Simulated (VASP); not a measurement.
## A slab model of Li(100)

How does Li(100) behave as a surface?

Program: VASP 6.6.1. Level of theory: LDA; plane waves and PAW (Li). Results are calculated unless marked as measured.

## Step 1: Set-up

The cell holds 7 atoms: 7 Li. Its edges and angles: a = 3.490 Å, b = 3.490 Å, c = 28.470 Å, α = 90.0°, β = 90.0°, γ = 90.0°. Vacuum lies along c.

Coordinates:

```
Li
1.0
     3.49000    0.00000    0.00000
     0.00000    3.49000    0.00000
     0.00000    0.00000   28.47000
Li
7
Direct
  0.00000 0.00000 0.31612
  0.50000 0.50000 0.37741
  0.00000 0.00000 0.43871
  0.50000 0.50000 0.50000
  0.00000 0.00000 0.56129
  0.50000 0.50000 0.62259
  0.00000 0.00000 0.68388
```

## Step 2: Vacuum level and density of states

A static run writes the electrostatic potential without exchange and correlation (LVHAR), which is flat in the vacuum and gives the level to count from. The dipole correction cancels the field that unlike faces would set up across the vacuum.

Contents of INCAR:

```
SYSTEM = Li
PREC = Normal
ENCUT = 300
EDIFF = 1E-06
NELM = 120
ISMEAR = -1
SIGMA = 0.1
LREAL = .FALSE.
ALGO = Fast
GGA = CA
NBANDS = 21
LORBIT = 11
LWAVE = .FALSE.
LCHARG = .TRUE.
IDIPOL = 3
LDIPOL = .TRUE.
DIPOL = 0.5 0.5 0.5
LVHAR = .TRUE.
LVACPOTAV = .TRUE.
LELF = .TRUE.
NEDOS = 1500
```

Contents of POSCAR:

```
Li
1.0
    3.4900000000      0.0000000000      0.0000000000
    0.0000000000      3.4900000000      0.0000000000
    0.0000000000      0.0000000000     28.4700000000
Li
7
Direct
    0.0000000000      0.0000000000      0.3161222339
    0.5000000000      0.5000000000      0.3774148226
    0.0000000000      0.0000000000      0.4387074113
    0.5000000000      0.5000000000      0.5000000000
    0.0000000000      0.0000000000      0.5612925887
    0.5000000000      0.5000000000      0.6225851774
    0.0000000000      0.0000000000      0.6838777661
```

Contents of KPOINTS:

```
Automatic mesh
0
Gamma
12 12 1
0 0 0
```

Contents of KPOINTS_OPT:

```
Line mode
14
Line-mode
Reciprocal
  0.50000000   0.50000000   0.00000000 M
  0.00000000   0.00000000   0.00000000 GAMMA

  0.00000000   0.00000000   0.00000000 GAMMA
  0.00000000   0.50000000   0.00000000 X

  0.00000000   0.50000000   0.00000000 X
  0.50000000   0.50000000   0.00000000 M
```

The projector-augmented-wave data sets are Li (LDA family, release 64).

On the command line:

```bash
mpirun -np 2 vasp_std
```

The program printed:

```text
[banner, memory and clock lines left out]
running    2 mpi-ranks, on    1 nodes
 distrk:  each k-point on    2 cores,    1 groups
 distr:  one band on    1 cores,    2 groups

 POSCAR found type information on POSCAR Li
 POSCAR found :  1 types and       7 ions
 LDA part: xc-table for (Slater(with rela. corr.)+CA(PZ))
 , standard interpolation
|                                                                             |
|           W    W    AA    RRRRR   N    N  II  N    N   GGGG   !!!           |
|           W    W   A  A   R    R  NN   N  II  NN   N  G    G  !!!           |
|           W    W  A    A  R    R  N N  N  II  N N  N  G       !!!           |
|           W WW W  AAAAAA  RRRRR   N  N N  II  N  N N  G  GGG   !            |
|           WW  WW  A    A  R   R   N   NN  II  N   NN  G    G                |
|           W    W  A    A  R    R  N    N  II  N    N   GGGG   !!!           |
|                                                                             |
|     The number of bands has been changed from the values supplied in        |
|     The orbitals not found in the WAVECAR file will be initialized with     |
|     random numbers, which is usually adequate. For correlated               |
|     calculations, however, you should redo the groundstate calculation.     |
|     I found NBANDS = 21. Now, NBANDS = 22.                                  |
|                                                                             |

 POSCAR, INCAR and KPOINTS ok, starting setup
 FFT: planning ... GRIDC
 FFT: planning ... GRID_SOFT
 FFT: planning ... GRID
 WAVECAR not read
 entering main loop
       N       E                     dE             d eps       ncg     rms          rms(c)
DAV:   1    -0.673963619598E+01   -0.67396E+01   -0.11916E+03  1232   0.114E+02
DAV:   2    -0.144437005367E+02   -0.77041E+01   -0.73992E+01  1630   0.247E+01
DAV:   3    -0.148288348528E+02   -0.38513E+00   -0.38032E+00  1604   0.460E+00
DAV:   4    -0.148449583975E+02   -0.16124E-01   -0.16115E-01  1662   0.975E-01
DAV:   5    -0.148460069025E+02   -0.10485E-02   -0.10485E-02  1792   0.250E-01    0.167E+00
RMM:   6    -0.138914015311E+02    0.95461E+00   -0.83100E-02  1436   0.444E-01    0.140E+00
RMM:   7    -0.136361089018E+02    0.25529E+00   -0.13486E-02  1363   0.206E-01    0.567E-01
RMM:   8    -0.135309327398E+02    0.10518E+00   -0.28902E-02  1614   0.271E-01    0.463E-01
RMM:   9    -0.135420599430E+02   -0.11127E-01   -0.66605E-03  1414   0.132E-01    0.277E-01
RMM:  10    -0.134988296945E+02    0.43230E-01   -0.49673E-03  1550   0.115E-01    0.106E-01
RMM:  11    -0.134993686558E+02   -0.53896E-03   -0.72781E-04  1546   0.551E-02    0.445E-02
RMM:  12    -0.134998281224E+02   -0.45947E-03   -0.69860E-04  1583   0.447E-02    0.287E-02
RMM:  13    -0.135009823087E+02   -0.11542E-02   -0.24277E-04  1546   0.259E-02    0.166E-02
RMM:  14    -0.135012264633E+02   -0.24415E-03   -0.40927E-05  1517   0.136E-02    0.630E-03
RMM:  15    -0.135014659003E+02   -0.23944E-03   -0.39653E-05  1734   0.926E-03    0.282E-03
RMM:  16    -0.135014773542E+02   -0.11454E-04   -0.67588E-06  1519   0.547E-03    0.213E-03
RMM:  17    -0.135015071006E+02   -0.29746E-04   -0.85144E-06  1665   0.354E-03    0.684E-04
RMM:  18    -0.135015186884E+02   -0.11588E-04   -0.82887E-07  1485   0.186E-03    0.708E-04
RMM:  19    -0.135015446994E+02   -0.26011E-04   -0.12042E-06  1559   0.150E-03    0.280E-04
RMM:  20    -0.135015466288E+02   -0.19294E-05   -0.16077E-07  1328   0.816E-04    0.179E-04
RMM:  21    -0.135015483684E+02   -0.17395E-05   -0.94890E-08  1334   0.485E-04    0.951E-05
RMM:  22    -0.135015483924E+02   -0.23983E-07   -0.14114E-08  1101   0.344E-04
|                                                                             |
|           W    W    AA    RRRRR   N    N  II  N    N   GGGG   !!!           |
|           W    W   A  A   R    R  NN   N  II  NN   N  G    G  !!!           |
|           W    W  A    A  R    R  N N  N  II  N N  N  G       !!!           |
|           W WW W  AAAAAA  RRRRR   N  N N  II  N  N N  G  GGG   !            |
|           WW  WW  A    A  R   R   N   NN  II  N   NN  G    G                |
|           W    W  A    A  R    R  N    N  II  N    N   GGGG   !!!           |
|                                                                             |
|     Did not find any points to average over, which means that no vacuum     |
|     field-free region was found. Please increase the size of  your cell     |
|     in the dimension of the dipole correction to obtain accurate            |
|     workfunction values.                                                    |
|                                                                             |

   1 F= -.13501548E+02 E0= -.13437982E+02  d E =-.127132E+00
 Start KPOINTS_OPT (optional k-point list driver)
k-point batch [1-28\42]
       N       E                     dE             ncg
DAV:   1    -0.400816877370E+03   -0.26732E+04     1232
DAV:   2    -0.563839138996E+03   -0.16302E+03     1672
DAV:   3    -0.571867332834E+03   -0.80282E+01     1570
DAV:   4    -0.572031584756E+03   -0.16425E+00     1536
DAV:   5    -0.572036351496E+03   -0.47667E-02     1566
DAV:   6    -0.572036592524E+03   -0.24103E-03     1664
DAV:   7    -0.572036601227E+03   -0.87025E-05     1514
DAV:   8    -0.572036601598E+03   -0.37130E-06     1082
k-point batch [29-42\42]
       N       E                     dE             ncg
DAV:   1     0.777823416790E+03   -0.24076E+04      616
DAV:   2     0.667541557391E+03   -0.11028E+03      840
DAV:   3     0.661573229291E+03   -0.59683E+01      810
DAV:   4     0.661463599268E+03   -0.10963E+00      754
DAV:   5     0.661460969228E+03   -0.26300E-02      820
DAV:   6     0.661460860486E+03   -0.10874E-03      774
DAV:   7     0.661460855146E+03   -0.53407E-05      828
DAV:   8     0.661460854918E+03   -0.22798E-06      532
```

Run time: 35 s. Hardware: 2 MPI ranks of Intel Xeon Platinum 8488C (Sapphire Rapids), shared host; peak memory 0.37 GiB.

The logs omit lines about the potential files and the build; timing stands in the text.

Parts of OUTCAR (step 2):

```text
ion  position               nearest neighbor table
   1  0.000  0.000  0.316-   2 3.02   2 3.02   2 3.02   2 3.02
   2  0.500  0.500  0.377-   1 3.02   3 3.02   1 3.02   3 3.02   1 3.02   3 3.02   1 3.02   3 3.02

  LATTYP: Found a simple tetragonal cell.
 ALAT       =     3.4900000000
 C/A-ratio  =     8.1575931232

 Subroutine GETGRP returns: Found 16 space group operations
 (whereof 16 operations were pure point group operations)

The static configuration has the point symmetry D_4h.

 Found     28 irreducible k-points:

   k-points           NKPTS =     28   k-points in BZ     NKDIM =     28   number of bands    NBANDS=     22

   dimension x,y,z NGX =    16 NGY =   16 NGZ =  126
   dimension x,y,z NGXF=    32 NGYF=   32 NGZF=  252

   ENCUT  =  300.0 eV  22.05 Ry    4.70 a.u.   4.93  4.93 40.21*2*pi/ulx,y,z

   NELECT =       7.0000    total number of electrons

 k-points in reciprocal lattice and weights: Automatic mesh
   0.00000000  0.00000000  0.00000000       0.007
   0.08333333  0.00000000  0.00000000       0.028
   0.16666667  0.00000000  0.00000000       0.028
   0.25000000  0.00000000  0.00000000       0.028
   0.33333333  0.00000000  0.00000000       0.028
   0.41666667  0.00000000  0.00000000       0.028
   0.50000000  0.00000000  0.00000000       0.014
   0.08333333  0.08333333  0.00000000       0.028
   0.16666667  0.08333333  0.00000000       0.056
[...]
0.50000000  0.41666667  0.00000000       0.028
   0.50000000  0.50000000  0.00000000       0.007

 dipolmoment           0.000000      0.000000     -0.000000 electrons x Angstroem

 average (electrostatic) potential at core
       1 -34.2756       2 -33.5417       3 -33.5425       4 -33.5238       5 -33.5425
       6 -33.5417       7 -34.2756

 E-fermi :  -1.5225

 k-point     1 :       0.0000    0.0000    0.0000
  band No.  band energies     occupation
      1      -4.8475      2.00000
      2      -4.4431      2.00000
      3      -3.7400      2.00000
      4      -2.8007      1.99999
      5      -1.7851      1.86503
      6      -0.7839      0.00124
      7       0.3193      0.00000
      8       1.3618      0.00000
      9       1.5316      0.00000
     10       2.4306      0.00000
    ...

 k-point     2 :       0.0833    0.0000    0.0000
  band No.  band energies     occupation
      1      -4.7835      2.00000
      2      -4.3792      2.00000
      3      -3.6762      2.00000
      4      -2.7367      1.99999
      5      -1.7198      1.75595
      6      -0.7178      0.00064
      7       0.3823      0.00000
      8       1.4230      0.00000
      9       1.6099      0.00000
     10       2.4855      0.00000
    ...

 k-point     3 :       0.1667    0.0000    0.0000
  band No.  band energies     occupation
      1      -4.5913      2.00000
      2      -4.1875      2.00000
      3      -3.4854      2.00000
      4      -2.5471      1.99993
      5      -1.5307      1.04102
      6      -0.5337      0.00010
      7       0.5406      0.00000
      8       1.5186      0.00000
      9       1.6802      0.00000
     10       1.9918      0.00000
    ...

  Total       -1.7914050     -1.7914050     -0.8939107      0.0000000      0.0000000      0.0000000
  in kB       -8.2768682     -8.2768682     -4.1301555      0.0000000      0.0000000      0.0000000
  external PRESSURE =      -6.8946306 kB  Pullay stress =       0.0000000 kB

  energy-cutoff  :      300.00
  volume of cell :      346.77
      direct lattice vectors                 reciprocal lattice vectors
     3.490000000  0.000000000  0.000000000     0.286532951  0.000000000  0.000000000
     0.000000000  3.490000000  0.000000000     0.000000000  0.286532951  0.000000000
     0.000000000  0.000000000 28.470000000     0.000000000  0.000000000  0.035124693

 POSITION                                       TOTAL-FORCE (eV/Angst)
 -----------------------------------------------------------------------------------
      0.00000      0.00000      9.00000         0.000000     -0.000000      0.035853
      1.74500      1.74500     10.74500        -0.000000      0.000000      0.083446
      0.00000      0.00000     12.49000         0.000000      0.000000     -0.018450
      1.74500      1.74500     14.23500        -0.000000      0.000000     -0.000000
      0.00000      0.00000     15.98000        -0.000000      0.000000      0.018450
      1.74500      1.74500     17.72500        -0.000000      0.000000     -0.083446
      0.00000      0.00000     19.47000        -0.000000     -0.000000     -0.035853
 -----------------------------------------------------------------------------------
    total drift:                               -0.000000     -0.000000     -0.000000

  FREE ENERGIE OF THE ION-ELECTRON SYSTEM (eV)
  ---------------------------------------------------
  free  energy   TOTEN  =       -13.5015483924 eV

  energy  without entropy=      -13.3744159447  energy(sigma->0) =      -13.43798217

 vacuum level on the upper side and lower side of the slab         1.598         1.598

 total charge
# of ion       s       p       d       tot
------------------------------------------
    1        0.106   0.070   0.000   0.176
    2        0.110   0.113   0.000   0.223
    3        0.111   0.108   0.000   0.219
    4        0.110   0.110   0.000   0.221
    5        0.111   0.108   0.000   0.219
    6        0.110   0.113   0.000   0.223
    7        0.106   0.070   0.000   0.176
--------------------------------------------------
tot          0.765   0.692   0.000   1.457

[... 3 further parts left out ...]
```

This run has no spin polarisation. Its electron count is odd, so without a moment it is a metal by construction.

This step gave:

```yaml
electronic_cycles: 22
electrons: 7
free_energy_toten: -13.50 eV
energy_at_zero_smearing: -13.44 eV
fermi_energy: -1.522 eV
metallic: yes
dos_at_the_fermi_level: 3.897 states/eV/cell
dipole_moment: 0, 0, 0 e·Å
vacuum_levels: 1.598, 1.598 eV
work_functions_of_the_upper_and_lower_face: 3.120, 3.120 eV
```

The electronic bands at the labelled points (eV, zero at the Fermi level; # counts the bands kept):

| point | #1 | #2 | #3 | #4 | #5 | #6 | #7 | #8 |
| --- | --- | --- | --- | --- | --- | --- | --- | --- |
| M | 0.41 | 0.41 | 0.92 | 0.92 | 1.81 | 1.81 | 3.08 | 3.08 |
| 0.46 of the way | -1.99 | -1.58 | -0.88 | 0.07 | 1.08 | 1.68 | 2.04 | 2.19 |
| Γ | -3.33 | -2.92 | -2.22 | -1.28 | -0.26 | 0.74 | 1.84 | 2.88 |
| 0.46 of the way | -2.83 | -2.43 | -1.73 | -0.80 | 0.20 | 1.16 | 2.02 | 2.58 |
| X | -1.01 | -0.97 | -0.68 | -0.58 | -0.14 | 0.01 | 0.30 | 2.26 |
| 0.46 of the way | -0.56 | -0.53 | -0.19 | -0.10 | 0.43 | 0.55 | 0.94 | 2.59 |
| M | 0.41 | 0.41 | 0.92 | 0.92 | 1.81 | 1.81 | 3.08 | 3.08 |

The density of states has structure finer than the step of the table below, so its rows give means over 0.5 eV, whole bins alone (the curve runs from -4.31 to 7.94 eV). Peaks (eV: height): total 0.32: 4.42, 2.54: 5.01, 5.10: 6.73, 6.11: 8.70; Li s -1.13: 0.279, 2.44: 0.256, 3.99: 0.342, 5.05: 0.288, 6.06: 0.415; Li p 0.37: 0.778, 2.59: 0.662, 5.05: 0.786, 6.11: 1.09, 7.46: 0.699.

Means over bins of 0.049 eV. Table of density of states by energy, zero at the Fermi level; means over each step; values in states/eV/cell:

| energy (eV) | total | Li s | Li p |
| --- | --- | --- | --- |
| -4.0 | 0.00206 | 3.7e-4 | 0 |
| -3.5 | 0.158 | 0.0284 | 0.00199 |
| -3.0 | 0.874 | 0.148 | 0.0234 |
| -2.5 | 1.41 | 0.216 | 0.0672 |
| -2.0 | 1.90 | 0.259 | 0.131 |
| -1.5 | 2.16 | 0.256 | 0.197 |
| -1.0 | 2.69 | 0.269 | 0.296 |
| -0.5 | 2.92 | 0.232 | 0.391 |
| 0.0 | 3.82 | 0.212 | 0.598 |
| 0.5 | 4.10 | 0.131 | 0.744 |
| 1.0 | 3.80 | 0.0841 | 0.712 |
| 1.5 | 2.08 | 0.0259 | 0.405 |
| 2.0 | 2.29 | 0.0710 | 0.364 |
| 2.5 | 4.43 | 0.215 | 0.571 |
| 3.0 | 3.14 | 0.107 | 0.433 |
| 3.5 | 4.28 | 0.237 | 0.500 |
| 4.0 | 5.86 | 0.312 | 0.630 |
| 4.5 | 5.64 | 0.211 | 0.619 |
| 5.0 | 6.23 | 0.251 | 0.738 |
| 5.5 | 5.01 | 0.168 | 0.612 |
| 6.0 | 7.37 | 0.352 | 0.937 |
| 6.5 | 4.92 | 0.308 | 0.658 |
| 7.0 | 4.02 | 0.215 | 0.664 |
| 7.5 | 3.57 | 0.195 | 0.652 |

The planar average of the electrostatic potential oscillates, so the rows of the table below give means over windows of 1.7 Å about each position, cut where the curve ends. Its maxima inside the range that stand out by 2 % of the span (Å: eV): 9.9: 0.809, 11.6: 0.902, 13.3: 0.922, 15.1: 0.922, 16.8: 0.902, 18.5: 0.809. Its minima: 9.0: -2.00, 10.7: -1.60, 12.5: -1.59, 14.2: -1.62, 15.9: -1.59, 17.7: -1.60, 19.4: -2.00.

Zero at the Fermi level. Planar average of the electrostatic potential against height; means over each step:

height (Å), planar average of the electrostatic potential (eV) and a bar from the least value:
```
     0.85       3.12 ##############################
     2.55       3.12 ##############################
     4.25       3.12 ##############################
     5.95       3.06 ##############################
     7.65       1.98 #####################
     9.35      -0.62 
    11.05      -0.38 ##
    12.75      -0.38 ##
    14.45      -0.38 ##
    16.15      -0.39 ##
    17.85      -0.40 ##
    19.55      -0.59 
    21.25       2.56 #########################
    22.95       3.09 ##############################
    24.65       3.12 ##############################
    26.35       3.12 ##############################
    28.05       3.12 ##############################
```

Density of states in the PAW spheres, an atom over height of the layer and energy from the Fermi level.

Values in states/eV, 22 rows by 7 columns, each cell a mean:
```
0.127 0.134 0.130 0.126 0.130 0.134 0.127
0.106 0.116 0.124 0.125 0.124 0.116 0.106
0.085 0.095 0.093 0.092 0.093 0.095 0.085
0.078 0.090 0.089 0.090 0.089 0.090 0.078
0.070 0.082 0.076 0.078 0.076 0.082 0.070
0.054 0.069 0.065 0.069 0.065 0.069 0.054
0.048 0.064 0.058 0.060 0.058 0.064 0.048
0.033 0.053 0.050 0.046 0.050 0.053 0.033
0.022 0.041 0.041 0.036 0.041 0.041 0.022
0.009 0.020 0.025 0.026 0.025 0.020 0.009
0.002 0.004 0.006 0.007 0.006 0.004 0.002
0.000 0.000 0.000 0.000 0.000 0.000 0.000
0.000 0.000 0.000 0.000 0.000 0.000 0.000
0.000 0.000 0.000 0.000 0.000 0.000 0.000
0.000 0.000 0.000 0.000 0.000 0.000 0.000
0.000 0.000 0.000 0.000 0.000 0.000 0.000
0.000 0.000 0.000 0.000 0.000 0.000 0.000
0.000 0.000 0.000 0.000 0.000 0.000 0.000
0.000 0.000 0.000 0.000 0.000 0.000 0.000
0.000 0.000 0.000 0.000 0.000 0.000 0.000
0.000 0.000 0.000 0.000 0.000 0.000 0.000
0.000 0.000 0.000 0.000 0.000 0.000 0.000
```
Columns: height of the layer (Å) from 9 to 19.5; rows upwards: energy from the Fermi level (eV) from -7.9 to 0.5.

Force by atom:

| atom | x (eV/Å) | y (eV/Å) | z (eV/Å) | size |
| --- | --- | --- | --- | --- |
| Li1 | 0.0000 | 0.0000 | 0.0359 | 0.0359 |
| Li2 | 0.0000 | 0.0000 | 0.0834 | 0.0834 |
| Li3 | 0.0000 | 0.0000 | -0.0185 | 0.0185 |
| Li4 | 0.0000 | 0.0000 | 0.0000 | 0.0000 |
| Li5 | 0.0000 | 0.0000 | 0.0185 | 0.0185 |
| Li6 | 0.0000 | 0.0000 | -0.0834 | 0.0834 |
| Li7 | 0.0000 | 0.0000 | -0.0359 | 0.0359 |

(Part 1 of 2 ends here.)

[Lines on the potential files, build, host, timing and source positions are cut from VASP's logs without a mark.]

[Logs are printed without paths, hosts, clocks, repeated set-up lines and the standing remarks that a program may print on its own settings, such as how far it seeks lower states.]

[Hosts, paths, dates, database ids (printed as entryN), source tags and the programs' standing remarks are cut or masked in the printed files.]

[Runs that stopped without an error message from VASP are left out.]

[In band tables of VASP the shares of atoms and orbitals are scaled to a sum of 1 inside the atoms' spheres.]
